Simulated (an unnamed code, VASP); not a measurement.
# SnI2 (1T-SnI2, 1 layer) in two plane-wave programs, part 2 of 2

Aim: how closely do two programs agree when they are given the same cell, functional and k mesh? Of the first pair: The structure shown is the start of the unnamed-code relaxation below; VASP solves that cell, so the two are compared at the walk's first step.

VASP 6.6.1 and the unnamed code.

So far: Starting point; the unnamed code: relaxation, PBE.

## 3. VASP: single point, PBE, start cell, pair 1

Level of this step: VASP Kohn-Sham DFT of a periodic cell, PBE, VASP PAW PBE potentials, recommended; plane waves and PAW (I, Sn_d) (VASP).

The same cell, functional, mesh and smearing now go to VASP, with its own data sets.

Lines of VASP's logs that name or quote its potential files are left out.

The input, INCAR:

```
SYSTEM = SnI2
PREC = Accurate
ENCUT = 520
EDIFF = 1E-6
ISMEAR = -1
SIGMA = 0.05
LREAL = .FALSE.
LASPH = .TRUE.
NELM = 100
ALGO = Normal
ISIF = 2
LWAVE = .FALSE.
LCHARG = .FALSE.
LDIPOL = .TRUE.
IDIPOL = 3
DIPOL = 0.5 0.5 0.500
GGA = PE
NBANDS = 21
```

The input, POSCAR:

```
SnI2
1.0
    4.5900000000      0.0000000000      0.0000000000
   -2.2950000000      3.9750566034      0.0000000000
    0.0000000000      0.0000000000     18.7888543820
I Sn
2 1
Direct
    0.6666666667      0.3333333333      0.4523958634
    0.3333333333      0.6666666667      0.5476041366
    0.0000000000      0.0000000000      0.5000000000
```

The input, KPOINTS:

```
Automatic mesh
0
G
  6 6 1
  0 0 0
```

PAW data sets: I and Sn_d (PBE family, release 64).

On the command line:

```console
$ mpirun -np 1 vasp_std > vasp.out
```

Numbers of over 12 decimals in the logs are rounded to 6 here.

The log of the run:

```text
[banner, memory and clock lines left out]
POSCAR found type information on POSCAR I Sn
 POSCAR found :  2 types and       3 ions
 LDA part: xc-table for (Slater+PW92), standard interpolation
 POSCAR, INCAR and KPOINTS ok, starting setup
 FFT: planning ... GRIDC
 FFT: planning ... GRID_SOFT
 FFT: planning ... GRID
 WAVECAR not read
 entering main loop
N       E                     dE             d eps       ncg     rms          rms(c)
DAV:   1     0.196432746733E+03    0.19643E+03   -0.11211E+04   350   0.103E+03
DAV:   2     0.179631400638E+02   -0.17847E+03   -0.17132E+03   389   0.208E+02
DAV:   3    -0.402971447744E+01   -0.21993E+02   -0.21503E+02   376   0.860E+01
DAV:   4    -0.483597957428E+01   -0.80627E+00   -0.80471E+00   411   0.176E+01
DAV:   5    -0.485141796464E+01   -0.15438E-01   -0.15434E-01   419   0.247E+00    0.112E+01
DAV:   6    -0.477859690776E+01    0.72821E-01   -0.97592E-02   379   0.151E+00    0.685E+00
DAV:   7    -0.476589734700E+01    0.12700E-01   -0.13712E-01   344   0.167E+00    0.571E-01
DAV:   8    -0.476391995200E+01    0.19774E-02   -0.15264E-02   329   0.823E-01    0.387E-01
DAV:   9    -0.476415777594E+01   -0.23782E-03   -0.10285E-03   367   0.220E-01    0.931E-02
DAV:  10    -0.476415788106E+01   -0.10512E-06   -0.24846E-04   396   0.118E-01    0.447E-02
DAV:  11    -0.476422465871E+01   -0.66778E-04   -0.40943E-05   353   0.367E-02    0.587E-02
DAV:  12    -0.476429153185E+01   -0.66873E-04   -0.28461E-05   334   0.295E-02    0.466E-02
DAV:  13    -0.476432303268E+01   -0.31501E-04   -0.50635E-06   337   0.138E-02    0.510E-03
DAV:  14    -0.476440387577E+01   -0.80843E-04   -0.14867E-05   304   0.143E-02    0.365E-02
DAV:  15    -0.476440943232E+01   -0.55566E-05   -0.29976E-06   311   0.104E-02    0.885E-03
DAV:  16    -0.476441523142E+01   -0.57991E-05   -0.55874E-07   273   0.388E-03    0.906E-04
DAV:  17    -0.476442150390E+01   -0.62725E-05   -0.30581E-07   263   0.271E-03    0.430E-03
DAV:  18    -0.476442551433E+01   -0.40104E-05   -0.13580E-07   286   0.141E-03    0.545E-04
DAV:  19    -0.476442856579E+01   -0.30515E-05   -0.86368E-08   270   0.121E-03    0.128E-03
DAV:  20    -0.476443069565E+01   -0.21299E-05   -0.35233E-08   241   0.108E-03    0.183E-04
DAV:  21    -0.476443162197E+01   -0.92632E-06   -0.19594E-08   244   0.477E-04
   1 F= -.47644316E+01 E0= -.47644224E+01  d E =-.183545E-04
```

Hardware: 1 MPI rank of an x86-64 processor (model not recorded), shared host.

OUTCAR, selected parts (step 3):

```text
 ion  position               nearest neighbor table
   1  0.667  0.333  0.452-   3 2.80   3 2.80   3 2.80   2 3.20   2 3.20   2 3.20
   2  0.333  0.667  0.548-   3 2.80   3 2.80   3 2.80   1 3.20   1 3.20   1 3.20
   3  0.000  0.000  0.500-   1 2.80   2 2.80   1 2.80   2 2.80   1 2.80   2 2.80

----------------------------------------------------------------------------------------

  volume of cell :     342.8122

  direct lattice vectors                    reciprocal lattice vectors
     4.590000000  0.000000000  0.000000000     0.217864924  0.125784372  0.000000000
    -2.295000000  3.975056603  0.000000000     0.000000000  0.251568745  0.000000000
     0.000000000  0.000000000 18.788854382     0.000000000  0.000000000  0.053223043

 Following reciprocal coordinates:
            Coordinates               Weight
  0.000000  0.000000  0.000000      1.000000
  0.166667  0.000000  0.000000      6.000000
  0.333333  0.000000  0.000000      6.000000
  0.500000  0.000000  0.000000      3.000000
  0.166667  0.166667  0.000000      6.000000
  0.333333  0.166667  0.000000     12.000000
  0.333333  0.333333  0.000000      2.000000
   k-points           NKPTS =      7   k-points in BZ     NKDIM =      7   number of bands    NBANDS=     21
   number of dos      NEDOS =    301   number of ions     NIONS =      3
   total plane-waves  NPLWV = 181440
   dimension x,y,z NGX =    36 NGY =   36 NGZ =  140
   dimension x,y,z NGXF=    72 NGYF=   72 NGZF=  280
   ions per type =               2   1
   NGX,Y,Z   is equivalent  to a cutoff of  13.04, 13.04, 12.39 a.u.
   NGXF,Y,Z  is equivalent  to a cutoff of  26.08, 26.08, 24.77 a.u.
 SYSTEM =  SnI2
   PREC   = accura    normal or accurate (medium, high low for compatibility)
   ISTART =      0    job   : 0-new  1-cont  2-samecut
   ICHARG =      2    charge: 1-file 2-atom 10-const
   ISPIN  =      1    spin polarized calculation?
   LNONCOLLINEAR =      F non collinear calculations
[...]
EFERMI =   0.00;   METHOD = LEGACY
   ISMEAR =    -1;   SIGMA  =   0.05  broadening in eV -4-tet -1-fermi 0-gaus
   EFERMI_NEDOS =   21; number of points for ismear=-14 and -15
   IALGO  =     38    algorithm
   IMIX   =      4    mixing-type and parameters
     AMIX     =   0.40;   BMIX     =  1.00
     AMIX_MAG =   1.60;   BMIX_MAG =  1.00
  volume/ion in A,a.u.               =     114.27       771.14
  Fermi-wavevector in a.u.,A,eV,Ry     =   0.710300  1.342273  6.864502  0.504527
  Thomas-Fermi vector in A             =   1.797111
   LORBIT       =      0    0 simple, 1 ext, 2 COOP (PROOUT), +10 PAW based schemes
   GGA     = PE    functional components
   LHFCALC =     F    Hartree Fock is set to
   AEXX    =    0.0000 exact exchange contribution
   IVDW    =     0    specifies the selected vdW correction
   LEPSILON=     F    determine dielectric tensor
   LRPA    =     F    only Hartree local field effects (RPA)
 non-spin polarized calculation
  energy-cutoff  :      520.00
  volume of cell :      342.81
 maximum number of plane-waves:      9267
 NGX is ok and might be reduce to    36
   NGX = 17   NGY = 17   NGZ = 69

 number of electron      27.9999998 magnetization

 dipolmoment           0.000000      0.000000      0.000000 electrons x Angstroem

 Free energy of the ion-electron system (eV)
  ---------------------------------------------------
  PAW double counting   =      3196.35348282    -3184.16225697
  entropy T*S    EENTRO =        -0.00001835
  ext. energy  EPLUGINS =         0.00000000
  ---------------------------------------------------
  free energy    TOTEN  =        -4.76443162 eV

  energy without entropy =       -4.76441327  energy(sigma->0) =       -4.76442244

 E-fermi :  -0.5845

 val. band max:       -1.0428184234   @ k =   0.5000   0.0000   0.0000
 cond. band min:      -0.0910676719   @ k =   0.1667   0.0000   0.0000
 fundamental gap:      0.9517507514
 Fermi energy:        -0.5844652234

 k-point     1 :       0.0000    0.0000    0.0000
  band No.  band energies     occupation
      1     -23.0137      2.00000
      2     -23.0137      2.00000
      3     -22.9658      2.00000
      4     -22.9266      2.00000
      5     -22.9266      2.00000
      6     -16.9227      2.00000
      7     -13.9843      2.00000
      8      -6.5717      2.00000
      9      -5.6785      2.00000
     10      -5.6785      2.00000
     11      -5.3560      2.00000
     12      -5.3560      2.00000
     13      -4.4033      2.00000
     14      -4.0116      2.00000
     15       0.0942      0.00000
     16       1.0068      0.00000
     17       1.0068      0.00000
     18       2.3564      0.00000
     19       2.4817      0.00000
     20       3.3702      0.00000
     21       4.3323      0.00000

 k-point     2 :       0.1667    0.0000    0.0000
  band No.  band energies     occupation
      1     -23.0209      2.00000
      2     -23.0096      2.00000
      3     -22.9592      2.00000
      4     -22.9280      2.00000
      5     -22.9268      2.00000
      6     -16.7305      2.00000
      7     -14.0507      2.00000
      8      -8.0726      2.00000
      9      -6.6532      2.00000
     10      -6.3475      2.00000
     11      -4.8183      2.00000
     12      -4.2945      2.00000
     13      -3.5506      2.00000
     14      -2.8529      2.00000
     15      -0.0911      0.00010
     16       0.7549      0.00000
     17       1.1633      0.00000
     18       2.6451      0.00000
     19       2.8569      0.00000
     20       3.7100      0.00000
     21       4.3781      0.00000

 k-point     3 :       0.3333    0.0000    0.0000
  band No.  band energies     occupation
      1     -23.0364      2.00000
      2     -23.0015      2.00000
      3     -22.9457      2.00000
      4     -22.9303      2.00000
      5     -22.9270      2.00000
      6     -16.1970      2.00000
      7     -14.3646      2.00000
      8      -9.5943      2.00000
      9      -7.4052      2.00000
     10      -6.6755      2.00000
     11      -4.7038      2.00000
     12      -3.4649      2.00000
     13      -3.2867      2.00000
     14      -1.6915      2.00000
     15       0.1836      0.00000
     16       1.9765      0.00000
     17       2.2617      0.00000
     18       3.3652      0.00000
     19       3.6046      0.00000
     20       4.0637      0.00000
     21       4.4972      0.00000

------------------------ aborting loop because EDIFF is reached ----------------------------------------

 vacuum level on the upper side and lower side of the slab       (xc-potential included)        -0.148        -0.148

  FORCE on cell =-STRESS in cart. coord.  units (eV):
  Direction    XX          YY          ZZ          XY          YZ          ZX
  --------------------------------------------------------------------------------------
  augment   102.96203   102.96204   101.18054     0.00000     0.00000    -0.00000
  -------------------------------------------------------------------------------------
  Total       19.0466558     19.0466558      7.5053408     -0.0000000      0.0000000      0.0000000
  in kB       89.0170119     89.0170119     35.0771821     -0.0000000      0.0000000      0.0000000
  external PRESSURE =      71.0370686 kB  Pullay stress =       0.0000000 kB

 VOLUME and BASIS-vectors are now :
 -----------------------------------------------------------------------------
  energy-cutoff  :      520.00
  volume of cell :      342.81
      direct lattice vectors                 reciprocal lattice vectors
     4.590000000  0.000000000  0.000000000     0.217864924  0.125784372  0.000000000
    -2.295000000  3.975056603  0.000000000     0.000000000  0.251568745  0.000000000
     0.000000000  0.000000000 18.788854382     0.000000000  0.000000000  0.053223043

 POSITION                                       TOTAL-FORCE (eV/Angst)
 -----------------------------------------------------------------------------------
      2.29500      1.32502      8.50000        -0.000000      0.000000     -4.202187
     -0.00000      2.65004     10.28885         0.000000     -0.000000      4.202187
      0.00000      0.00000      9.39443         0.000000      0.000000     -0.000000
 -----------------------------------------------------------------------------------
    total drift:                                0.000000      0.000000      0.000000

  FREE ENERGIE OF THE ION-ELECTRON SYSTEM (eV)
  ---------------------------------------------------
  free  energy   TOTEN  =        -4.7644316220 eV

  energy  without entropy=       -4.7644132675  energy(sigma->0) =       -4.76442244

 vacuum level on the upper side and lower side of the slab         2.966         2.966

[... 4 further parts left out ...]
```

## 4. Comparison

Known differences besides the potentials themselves: the data sets hold 48 valence electrons in the unnamed code (on its default PAW (the set named soft_2) files) and 28 in VASP; the cutoff is 420 eV in the unnamed code and 520 eV in VASP. Total energies have different zeros and are not compared.

Forces (eV/Å; atoms numbered as in POSCAR):

```csv
atom,"unnamed code x, y, z","VASP x, y, z"
I1,"0.000, 0.000, -4.209","0.000, 0.000, -4.202"
I2,"0.000, 0.000, 4.209","0.000, 0.000, 4.202"
Sn3,"0.000, 0.000, 0.000","0.000, 0.000, 0.000"
```

The forces differ by 3.0 meV/Å r.m.s., which is 0.2 % of the r.m.s. force of 1.981 eV/Å (both taken over all components). Where the cell holds vacuum, a pressure given here is an average over it and none of the material.

## 5. The unnamed code: relaxation, PBE

This run makes the geometry at which the two programs are then compared.

The structure compared here is the end of the unnamed-code relaxation.

This is the run of step 2 again, met here at its other cell.

## 6. VASP: single point, PBE, cell relaxed in part, pair 2

The same cell, functional, mesh and smearing now go to VASP, with its own data sets.

The input, INCAR:

```
ALGO     = Normal         # electronic algorithm
DIPOL    = 0.5 0.5 0.500
EDIFF    = 1E-6           # SCF threshold, eV
ENCUT    = 520            # plane-wave cutoff, eV
GGA      = PE             # functional
IDIPOL   = 3            
ISIF     = 2              # what is computed and relaxed
ISMEAR   = -1             # smearing method
LASPH    = True           # aspherical terms in the spheres
LCHARG   = True           # write CHGCAR
LDIPOL   = True         
LELF     = True           # ELF
LREAL    = False          # projectors in reciprocal space
LVACPOTAV= True         
LVHAR    = True         
LWAVE    = False          # write WAVECAR
NBANDS   = 21             # bands
NELM     = 100            # most SCF steps
PREC     = Accurate       # precision mode
SIGMA    = 0.05           # smearing width, eV
```

The input, POSCAR:

```
SnI2
1.0
    4.5811350295      0.0000000000      0.0000000000
   -2.2905675147      3.9673793137      0.0000000000
    0.0000000000      0.0000000000     18.7888543820
I Sn
2 1
Direct
    0.6666666667      0.3333333333      0.4019241352
    0.3333333333      0.6666666667      0.5980758280
    0.0000000000      0.0000000000      0.5000000368
```

The input, KPOINTS:

```
k-points
0
Gamma
  6 6 1
```

On the command line:

```console
$ mpirun -np 1 vasp_std > vasp.out
```

The log of the run:

```text
[... set-up lines as in an earlier step ...]
 entering main loop
N       E                     dE             d eps       ncg     rms          rms(c)
DAV:   1     0.183142903134E+03    0.18314E+03   -0.11072E+04   334   0.103E+03
DAV:   2     0.129412166417E+02   -0.17020E+03   -0.16509E+03   386   0.213E+02
DAV:   3    -0.788684326854E+01   -0.20828E+02   -0.20718E+02   368   0.836E+01
DAV:   4    -0.860885716268E+01   -0.72201E+00   -0.72086E+00   399   0.175E+01
[...]
DAV:  15    -0.847144299341E+01   -0.72206E-05   -0.11864E-07   246   0.135E-03    0.740E-04
DAV:  16    -0.847145260846E+01   -0.96150E-05   -0.20790E-07   266   0.144E-03    0.933E-04
DAV:  17    -0.847145336365E+01   -0.75519E-06   -0.97543E-09   232   0.552E-04
   1 F= -.84714534E+01 E0= -.84714534E+01  d E =-.468472E-09
[... lines that VASP prints between these steps are left out, but for these:]
|                                                                             |
|           W    W    AA    RRRRR   N    N  II  N    N   GGGG   !!!           |
|           W    W   A  A   R    R  NN   N  II  NN   N  G    G  !!!           |
|           W    W  A    A  R    R  N N  N  II  N N  N  G       !!!           |
|           W WW W  AAAAAA  RRRRR   N  N N  II  N  N N  G  GGG   !            |
|           WW  WW  A    A  R   R   N   NN  II  N   NN  G    G                |
|           W    W  A    A  R    R  N    N  II  N    N   GGGG   !!!           |
|                                                                             |
|     Did not find any points to average over, which means that no vacuum     |
|     field-free region was found. Please increase the size of  your cell     |
|     in the dimension of the dipole correction to obtain accurate            |
|     workfunction values.                                                    |
|                                                                             |
```

From OUTCAR (step 6):

```text
 POSITION                                       TOTAL-FORCE (eV/Angst)
 -----------------------------------------------------------------------------------
      2.29057      1.32246      7.55169        -0.000000      0.000000      0.000552
     -0.00000      2.64492     11.23716         0.000000     -0.000000     -0.000552
      0.00000      0.00000      9.39443        -0.000000      0.000000      0.000000
 -----------------------------------------------------------------------------------
    total drift:                               -0.000000      0.000000     -0.000107

  FREE ENERGIE OF THE ION-ELECTRON SYSTEM (eV)
  ---------------------------------------------------
  free  energy   TOTEN  =        -8.4714533636 eV

  energy  without entropy=       -8.4714533632  energy(sigma->0) =       -8.47145336

[... 1 further part left out ...]
[key lines of the parts left out:]
E-fermi :  -1.7720
```

## 7. Comparison

What differs besides the data sets and the points named for the pairs above, as far as they apply: the data sets hold 48 valence electrons in the unnamed code (on its default PAW (the set named soft_2) files) and 28 in VASP; the unnamed code's pressure holds a Pulay correction, VASP's none. Total energies have different zeros and are not compared.

Both answers:

```csv
quantity,unnamed code,VASP,difference
pressure (GPa),-0.01,-0.01,0.00
gap on the k mesh (eV),2.069,2.064,+0.005
```

A gap on the mesh is an upper bound, since the band edges may lie between its points. Where the cell holds vacuum, a pressure given here is an average over it and none of the material.

## 8. Outcome

- r.m.s. force difference (single point, PBE, start cell, pair 1): 0.15 % of the r.m.s. force
- difference in gap on the k mesh (single point, PBE, cell relaxed in part, pair 2): 0.0048 eV

The difference in gap on the k mesh is 0.0048 eV (single point, PBE, cell relaxed in part, pair 2), within the 0.08 eV picked in this series as the mark of a large difference. The data sets hold unlike numbers of valence electrons (48 in the unnamed code and 28 in VASP), so part of the differences may come from the potentials. How closely two codes agree says nothing of how well the functional describes the real material.

[Lines on the potential files, build, host, timing and source positions are cut from VASP's logs without a mark.]

[Logs are printed without paths, hosts, clocks, repeated set-up lines and the standing remarks that a program may print on its own settings, such as how far it seeks lower states.]

[Hosts, paths, dates, database ids (printed as entryN), source tags and the programs' standing remarks are cut or masked in the printed files.]

[VASP runs that did not converge can be left out without a line of their own.]
